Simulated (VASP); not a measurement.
# BeB (Pm-3m) in VASP: further runs

Runs on BeB. Level: PBE. Tasks: single point, relaxation of cell and atoms.

Program: VASP 6.6.1. These are calculated values, not measurements. Logs are shortened: lines on timing, memory, paths and dates and some standing lists are left out, and cuts for length are marked.

## 1. The cell of the first run

The structure is cubic, space group Pm-3m (No. 221). Conventional cell: a = 2.397 Å, b = 2.397 Å, c = 2.397 Å, α = 90.00°, β = 90.00°, γ = 90.00°. Around Be (site symmetry m-3m) lie 8 B at 2.08 Å. B (site symmetry m-3m) has 8 Be at 2.08 Å as nearest neighbours.

The cell was built by a generator and needn't be a form met in nature.

## 2. Single point, PBE (species swapped into the MnNi type (Pm-3m, No. 221))

INCAR reads:

```
SYSTEM = BeB
PREC = Accurate ; ENCUT = 520
EDIFF = 1E-6 ; ISMEAR = 0
SIGMA = 0.1 ; LREAL = .FALSE.
LASPH = .TRUE. ; NELM = 80
ALGO = Fast ; ISIF = 2
LWAVE = .FALSE. ; LCHARG = .FALSE.
GGA = PE ; NBANDS = 10
```

KPOINTS reads:

```
Automatic mesh
0
G
  22 22 22
  0 0 0
```

POSCAR reads:

```
BeB
1.0
    2.3967503615      0.0000000000      0.0000000000
    0.0000000000      2.3967503615      0.0000000000
    0.0000000000      0.0000000000      2.3967503615
Be B
1 1
Direct
    0.0000000000      0.0000000000      0.0000000000
    0.5000000000      0.5000000000      0.5000000000
```

Potentials or basis: VASP PAW PBE potentials, release 64 (Be, B).

The run is started by

```sh
$ cat potpaw_PBE.64/Be/POTCAR potpaw_PBE.64/B/POTCAR > POTCAR
$ mpirun -np 1 vasp_std > vasp.out
```

OUTCAR:

```text
SYSTEM = BeB
   PREC = Accurate
   ENCUT = 520
   EDIFF = 1E-6
   ISMEAR = 0
   LREAL = .FALSE.
   LASPH = .TRUE.
   NELM = 80
   ISIF = 2
   GGA = PE

 ion  position               nearest neighbor table
   1  0.000  0.000  0.000-   2 2.08   2 2.08   2 2.08   2 2.08   2 2.08   2 2.08   2 2.08   2 2.08

   2  0.500  0.500  0.500-   1 2.08   1 2.08   1 2.08   1 2.08   1 2.08   1 2.08   1 2.08   1 2.08

  LATTYP: Found a simple cubic cell.
 ALAT       =     2.3967503615

  Lattice vectors:

 A1 = (   2.3967503615,   0.0000000000,   0.0000000000)
 A2 = (   0.0000000000,   2.3967503615,   0.0000000000)
 A3 = (   0.0000000000,   0.0000000000,   2.3967503615)

Analysis of symmetry for initial positions (statically):
=====================================================================
 Subroutine PRICEL returns:
 Original cell was already a primitive cell.

 Routine SETGRP: Setting up the symmetry group for a
 simple cubic supercell.

 Subroutine GETGRP returns: Found 48 space group operations
 (whereof 48 operations were pure point group operations)
 out of a pool of 48 trial point group operations.

The static configuration has the point symmetry O_h .

Analysis of symmetry for dynamics (positions and initial velocities):
=====================================================================
 Subroutine PRICEL returns:
 Original cell was already a primitive cell.

 Routine SETGRP: Setting up the symmetry group for a
 simple cubic supercell.

 Subroutine GETGRP returns: Found 48 space group operations
 (whereof 48 operations were pure point group operations)
 out of a pool of 48 trial point group operations.

The dynamic configuration has the point symmetry O_h .

 Subroutine INISYM returns: Found 48 space group operations
 (whereof 48 operations are pure point group operations),
 and found     1 'primitive' translations

----------------------------------------------------------------------------------------

                                     Primitive cell

  volume of cell :      13.7679

  direct lattice vectors                    reciprocal lattice vectors
     2.396750362  0.000000000  0.000000000     0.417231605  0.000000000  0.000000000
     0.000000000  2.396750362  0.000000000     0.000000000  0.417231605  0.000000000
     0.000000000  0.000000000  2.396750362     0.000000000  0.000000000  0.417231605

  length of vectors
     2.396750362  2.396750362  2.396750362     0.417231605  0.417231605  0.417231605

  position of ions in fractional coordinates (direct lattice)
     0.000000000  0.000000000  0.000000000
     0.500000000  0.500000000  0.500000000

  ion indices of the primitive-cell ions
   primitive index   ion index
                 1           1
                 2           2

----------------------------------------------------------------------------------------

 KPOINTS: Automatic mesh

Automatic generation of k-mesh.
 Grid dimensions read from file:
 generate k-points for:   22   22   22

 Generating k-lattice:

  Cartesian coordinates                     Fractional coordinates (reciprocal lattice)
     0.018965073  0.000000000  0.000000000     0.045454545  0.000000000  0.000000000
     0.000000000  0.018965073  0.000000000     0.000000000  0.045454545  0.000000000
     0.000000000  0.000000000  0.018965073     0.000000000  0.000000000  0.045454545

  Length of vectors
     0.018965073  0.018965073  0.018965073

  Shift w.r.t. Gamma in fractional coordinates (k-lattice)
     0.000000000  0.000000000  0.000000000

 Subroutine IBZKPT returns following result:
 ===========================================

 Found    364 irreducible k-points:

 Following reciprocal coordinates:
            Coordinates               Weight
  0.000000  0.000000  0.000000      1.000000
  0.045455  0.000000  0.000000      6.000000
  0.090909  0.000000  0.000000      6.000000
  0.136364  0.000000  0.000000      6.000000
  0.181818  0.000000  0.000000      6.000000
  0.227273  0.000000  0.000000      6.000000
[... 16 lines left out ...]
  0.500000  0.045455  0.000000     12.000000
  0.090909  0.090909  0.000000     12.000000
 [... further k-points ...]
   k-points           NKPTS =    364   k-points in BZ     NKDIM =    364   number of bands    NBANDS=     10
   number of dos      NEDOS =    301   number of ions     NIONS =      2
   total plane-waves  NPLWV =   5832
   dimension x,y,z NGX =    18 NGY =   18 NGZ =   18
   dimension x,y,z NGXF=    36 NGYF=   36 NGZF=   36
   ions per type =               1   1
   NGX,Y,Z   is equivalent  to a cutoff of  12.49, 12.49, 12.49 a.u.
   NGXF,Y,Z  is equivalent  to a cutoff of  24.97, 24.97, 24.97 a.u.
 SYSTEM =  BeB
   PREC   = accura    normal or accurate (medium, high low for compatibility)
   ISTART =      0    job   : 0-new  1-cont  2-samecut
   ICHARG =      2    charge: 1-file 2-atom 10-const
   ISPIN  =      1    spin polarized calculation?
   LNONCOLLINEAR =      F non collinear calculations
   LSORBIT =      F    spin-orbit coupling
   LASPH  =      T    aspherical Exc in radial PAW
   ENCUT  =  520.0 eV  38.22 Ry    6.18 a.u.   4.46  4.46  4.46*2*pi/ulx,y,z
   NELM   =     80;   NELMIN=  2; NELMDL= -5     # of ELM steps
   EDIFF  = 0.1E-05   stopping-criterion for ELM
   LREAL  =      F    real-space projection
   EDIFFG = 0.1E-04   stopping-criterion for IOM
   NSW    =      0    number of steps for IOM
   IBRION =     -1    ionic relax: 0-MD 1-quasi-New 2-CG
   NFREE  =      0    steps in history (QN), initial steepest desc. (CG)
   ISIF   =      2    stress and relaxation
   ISYM   =      2    0-nonsym 1-usesym 2-fastsym
   POTIM  = 0.5000    time-step for ionic-motion
   TEBEG  =    0.0;   TEEND  =   0.0 temperature during run
   PSTRESS=    0.0 pullay stress
   NELECT =       5.0000    total number of electrons
   NUPDOWN=      -1.0000    fix difference up-down
   EMIN   =  10.00;   EMAX   =-10.00  energy-range for DOS
   EFERMI =   0.00;   METHOD = LEGACY
   ISMEAR =     0;   SIGMA  =   0.10  broadening in eV -4-tet -1-fermi 0-gaus
   EFERMI_NEDOS =   21; number of points for ismear=-14 and -15
   IALGO  =     68    algorithm
   IMIX   =      4    mixing-type and parameters
     AMIX     =   0.40;   BMIX     =  1.00
     AMIX_MAG =   1.60;   BMIX_MAG =  1.00
  volume/ion in A,a.u.               =       6.88        46.46
  Fermi-wavevector in a.u.,A,eV,Ry     =   1.167998  2.207196 18.561325  1.364219
  Thomas-Fermi vector in A             =   2.304490
   LORBIT       =      0    0 simple, 1 ext, 2 COOP (PROOUT), +10 PAW based schemes
   GGA     = PE    functional components
   LHFCALC =     F    Hartree Fock is set to
   AEXX    =    0.0000 exact exchange contribution
   IVDW    =     0    specifies the selected vdW correction
   LEPSILON=     F    determine dielectric tensor
   LRPA    =     F    only Hartree local field effects (RPA)
 non-spin polarized calculation
 RMM-DIIS sequential band-by-band and
 Gauss-broadening in eV      SIGMA  =   0.10
  energy-cutoff  :      520.00
  volume of cell :       13.77
 maximum number of plane-waves:       386
 NGX is ok and might be reduce to    18
   NGX =  9   NGY =  9   NGZ =  9

 number of electron       5.0000000 magnetization

 Free energy of the ion-electron system (eV)
  ---------------------------------------------------
  ext. energy  EPLUGINS =         0.00000000
  ---------------------------------------------------
  free energy    TOTEN  =        -9.06702907 eV

  energy without entropy =       -9.06512918  energy(sigma->0) =       -9.06607913

 E-fermi :   8.5718     XC(G=0): -11.6962

 val. band max:        8.5712010825   @ k =   0.4091   0.2727   0.1364
 cond. band min:       8.5832270915   @ k =   0.5000   0.3182   0.2727
 fundamental gap:      0.0120260090
 Fermi energy:         8.5717568469

 k-point     1 :       0.0000    0.0000    0.0000
  band No.  band energies     occupation
      1      -6.5301      2.00000
      2      11.0013      0.00000
      3      11.0013      0.00000
      4      11.0013      0.00000
      5      19.1492      0.00000
      6      19.1492      0.00000
      7      23.9684      0.00000
      8      26.9612      0.00000
      9      26.9612      0.00000
     10      26.9612      0.00000

 k-point     2 :       0.0455    0.0000    0.0000
  band No.  band energies     occupation
      1      -6.4892      2.00000
      2      10.6027      0.00000
      3      11.0472      0.00000
      4      11.0472      0.00000
      5      19.2030      0.00000
      6      19.5967      0.00000
      7      23.9939      0.00000
      8      26.8291      0.00000
      9      26.8291      0.00000
     10      26.9191      0.00000

 k-point     3 :       0.0909    0.0000    0.0000
  band No.  band energies     occupation
      1      -6.3666      2.00000
      2       9.6106      0.00000
      3      11.1846      0.00000
      4      11.1846      0.00000
      5      19.3648      0.00000
      6      20.6893      0.00000
      7      24.1093      0.00000
      8      26.4400      0.00000
      9      26.4400      0.00000
     10      26.8097      0.00000

 k-point     4 :       0.1364    0.0000    0.0000
  band No.  band energies     occupation
      1      -6.1623      2.00000
      2       8.3406      1.99892
      3      11.4121      0.00000
      4      11.4121      0.00000
      5      19.6343      0.00000
      6      21.8939      0.00000
      7      24.4873      0.00000
      8      25.8169      0.00000
      9      25.8169      0.00000
     10      26.7008      0.00000

 k-point     5 :       0.1818    0.0000    0.0000
  band No.  band energies     occupation
      1      -5.8767      2.00000
      2       6.9795      2.00000
      3      11.7272      0.00000
      4      11.7272      0.00000
      5      20.0115      0.00000
      6      22.6113      0.00000
      7      25.0013      0.00000
      8      25.0013      0.00000
      9      25.2578      0.00000
     10      26.9062      0.00000

 k-point     6 :       0.2273    0.0000    0.0000
  band No.  band energies     occupation
      1      -5.5103      2.00000
      2       5.6165      2.00000
      3      12.1255      0.00000
      4      12.1255      0.00000
      5      20.4963      0.00000
      6      22.8301      0.00000
      7      24.0482      0.00000
      8      24.0482      0.00000
      9      25.5501      0.00000
     10      28.2521      0.00000
[... 183 lines left out ...]
 k-point    21 :       0.4091    0.0455    0.0000
  band No.  band energies     occupation
      1      -3.2561      2.00000
      2       0.8361      2.00000
      3      13.9660      0.00000
      4      14.3221      0.00000
      5      19.6563      0.00000
      6      20.1019      0.00000
      7      22.7697      0.00000
      8      23.8649      0.00000
      9      24.9760      0.00000
     10      28.6203      0.00000

 k-point    22 :       0.4545    0.0455    0.0000
  band No.  band energies     occupation
      1      -2.6140      2.00000
      2      -0.0564      2.00000
      3      14.4374      0.00000
      4      14.7827      0.00000
      5      18.9910      0.00000
      6      19.4439      0.00000
      7      22.7330      0.00000
      8      24.7571      0.00000
      9      24.9624      0.00000
     10      27.3362      0.00000

 k-point    23 :       0.5000    0.0455    0.0000
  band No.  band energies     occupation
      1      -2.2623      2.00000
      2      -0.4917      2.00000
      3      14.6322      0.00000
      4      14.9715      0.00000
      5      18.7301      0.00000
      6      19.1882      0.00000
      7      22.7195      0.00000
      8      24.8416      0.00000
      9      25.6003      0.00000
     10      26.4793      0.00000

 k-point    24 :       0.0909    0.0909    0.0000
  band No.  band energies     occupation
      1      -6.2030      2.00000
      2       9.3226      0.00000
      3      10.3197      0.00000
      4      11.3668      0.00000
      5      20.2418      0.00000
      6      21.5407      0.00000
      7      24.1919      0.00000
      8      25.7250      0.00000
      9      26.0299      0.00000
     10      26.8063      0.00000

 [... further k-points ...]
[... 5 lines left out ...]
  --------------------------------------------------------------------------------------
  -------------------------------------------------------------------------------------
  Total        0.0111572      0.0111572      0.0111572      0.0000000      0.0000000     -0.0000000
  in kB        1.2983654      1.2983654      1.2983654      0.0000000      0.0000000     -0.0000000
  external PRESSURE =       1.2983654 kB  Pullay stress =       0.0000000 kB

 VOLUME and BASIS-vectors are now :
 -----------------------------------------------------------------------------
  energy-cutoff  :      520.00
  volume of cell :       13.77
      direct lattice vectors                 reciprocal lattice vectors
     2.396750362  0.000000000  0.000000000     0.417231605  0.000000000  0.000000000
     0.000000000  2.396750362  0.000000000     0.000000000  0.417231605  0.000000000
     0.000000000  0.000000000  2.396750362     0.000000000  0.000000000  0.417231605

 POSITION                                       TOTAL-FORCE (eV/Angst)
 -----------------------------------------------------------------------------------
      0.00000      0.00000      0.00000         0.000000      0.000000      0.000000
      1.19838      1.19838      1.19838         0.000000      0.000000      0.000000
 -----------------------------------------------------------------------------------
    total drift:                                0.000000     -0.000000      0.000000

  FREE ENERGIE OF THE ION-ELECTRON SYSTEM (eV)
  ---------------------------------------------------
  free  energy   TOTEN  =        -9.0670290660 eV

  energy  without entropy=       -9.0651291843  energy(sigma->0) =       -9.06607913
```

It took 23 s on 1 thread of Intel Xeon Platinum 8259CL at 2.50GHz (Skylake/Cascade Lake), shared host; peak memory 0.16 GiB.

What came out:

```
Free energy            : -9.0670 eV
Pressure               : 0.1 GPa
Band gap on the k mesh : none (metal or under the smearing width)
```

## 3. Relaxation of cell and atoms, PBE (species swapped into the MnNi type (Pm-3m, No. 221))

INCAR reads:

```
SYSTEM = BeB
ALGO = Fast ; EDIFF = 1E-6
EDIFFG = -0.01 ; ENCUT = 600
GGA = PE ; IBRION = 2
ISIF = 3 ; ISMEAR = 0
LASPH = .True. ; LCHARG = .False.
LREAL = .False. ; LWAVE = .False.
NELM = 60 ; NSW = 100
PREC = Accurate ; SIGMA = 0.1
```

KPOINTS reads:

```
k-points
0
Gamma
  22 22 22
  0 0 0
```

POSCAR reads:

```
BeB
1.0
    2.4020527109      0.0000000000      0.0000000000
    0.0000000000      2.4020527109      0.0000000000
    0.0000000000      0.0000000000      2.4020527109
Be B
1 1
Direct
    0.0000000000      0.0000000000      0.0000000000
    0.5000000000      0.5000000000      0.5000000000
```

Potentials or basis: VASP PAW PBE potentials, release 64 (Be, B).

The run is started by

```sh
$ cat potpaw_PBE.64/Be/POTCAR potpaw_PBE.64/B/POTCAR > POTCAR
$ mpirun -np 1 vasp_std > vasp.out
```

It took 28 s on 1 thread of Intel Xeon Platinum 8259CL at 2.50GHz (Skylake/Cascade Lake), shared host; peak memory 0.16 GiB.

It converged, with:

```yaml
Free_energy: -9.0677 eV
Relaxed_volume: 6.89 Å³/atom
Relaxed_cell: a = 2.397 Å, b = 2.397 Å, c = 2.397 Å, α = 90.00°, β = 90.00°, γ = 90.00°
Space_group_after_relaxing_to_0.05_Å: Pm-3m (No. 221)
Energy_gained_by_relaxing: 0.1 meV/atom
Ionic_steps: 2
Pressure_after_relaxing: 0.0 GPa
Band_gap_on_the_k_mesh: none (metal or under the smearing width)
```

Step by step:
| step | energy change (eV) | largest force (eV/Å) | pressure (GPa) | volume (Å³) |
| --- | --- | --- | --- | --- |
| 1 | 0.0000 | 0.0000 | -1.00 | 13.86 |
| 2 | -0.0003 | 0.0000 | 0.05 | 13.77 |

Final structure:
```
Be B
1.0
     2.39704    0.00000    0.00000
     0.00000    2.39704    0.00000
     0.00000    0.00000    2.39704
Be B
1 1
Cartesian
  0.0000 0.0000 0.0000
  1.1985 1.1985 1.1985
```

Levels at points of the mesh, in eV from the Fermi level:
```tsv
k point	band 1	band 2	band 3	band 4	band 5	band 6
(0.00, 0.00, 0.00)	-15.10	2.43	2.43	2.43	10.58	10.58
(0.50, 0.00, 0.00)	-10.87	-9.09	6.37	6.37	10.57	10.57
(0.50, 0.50, 0.00)	-6.75	-6.75	-4.11	1.05	8.41	13.88
(0.50, 0.50, 0.50)	-1.65	-1.65	-1.65	0.86	0.86	0.86
```
